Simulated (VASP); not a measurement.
Mg5Ti (space group Amm2): computed properties

The numbers are results of PBEsol GGA, VASP's PBE PAW potentials (set 64) (plane waves; VASP), not measurements.

```
Item                                                                                    Result
----------------------------------  ----------------------------------------------------------
space group                                                                          Amm2 (38)
cell                                a = 5.066 Å, b = 3.076 Å, c = 16.340 Å, α = β = γ = 90.00°
volume per atom                                                                 21.22 Å^3/atom
band gap (over mesh and band path)                    none (metal, semimetal or under 0.01 eV)
moment per Mg5Ti                                                                       1.57 μB
density                                                                             2.21 g/cm³
```

```
Mg5Ti
1.0
    5.06586     0.00000     0.00000
    0.00000     1.53816     8.17020
    0.00000    -1.53816     8.17020
Mg Ti
5 1
Direct
  0.50000   0.00013   0.00013
  0.50000   0.67006   0.67006
  0.50000   0.32783   0.32783
  0.00000   0.88492   0.88492
  0.00000   0.56150   0.56150
  0.00000   0.22224   0.22224
```

The run has a spin-polarised start. The primitive cell holds one Ti atom, so the order is ferromagnetic; antiferromagnetic orders don't fit in this cell.

The structure comes from a computed database's Mg5Ti entry (Amm2); how it stands against other phases isn't given here. It was relaxed first. Symmetry was kept, so distortions that lower it aren't found.
